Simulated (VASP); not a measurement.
The cell holds one SnS2 (1T layered) monolayer, with vacuum along c. Ionisation potential and electron affinity count from the cell's own band edges, surface states included.

Here is the system:

```xyz
3
Lattice="3.6683 0.0000 0.0000 -1.8341 3.1768 0.0000 0.0000 0.0000 20.0919" Properties=species:S:1:pos:R:3 pbc="T T T"
S      1.8341     1.0589     8.5812
S      0.0000     2.1179    11.5107
Sn    -1.8341     3.1768    10.0460
```

Calculation: r2SCAN meta-GGA, VASP's PBE PAW potentials (set 64) (plane waves; VASP). Numerical set-up: 400 eV cut-off, 12×12×1 Γ-centred mesh, Gaussian smearing of 0.050 eV, potentials S Sn_d.

### Question
Predict its energy to cut it from the bulk, per area, ionisation potential, electron affinity.

### Answer

```yaml
energy_to_cut_it_from_the_bulk_per_area: 3.7 meV/Å²
ionisation_potential: 7.12 eV
electron_affinity: 5.15 eV
```

The cell is a sheet with vacuum, built from SnS2 (1T layered).
